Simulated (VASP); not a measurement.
Computed with SCAN meta-GGA, VASP's PBE PAW potentials (set 64) (plane waves; VASP 6.6.1). For the first row: Numerical set-up: 520 eV cut-off, 6×6×6 Γ-centred mesh, Gaussian smearing of 0.050 eV, potentials Mg Si.

| system | energy (eV/atom) |
|---|---|
| Mg2Si (antifluorite) | -6.8363 |
| Mg atom | -3.2512 |
| Si atom | -5.2995 |

Atoms are spin-polarised in a large box without symmetry, with the spin fixed by Hund's rule, and may not be in the lowest state of each functional; no zero-point energy is added.

**Question.** What is the cohesive energy per atom of Mg2Si?

**Answer.** The references average (2×(-3.2512) + 1×(-5.2995))/3 = -3.9340 eV, so the cohesive energy is -3.9340 − (-6.8363) = 2.902 eV/atom.
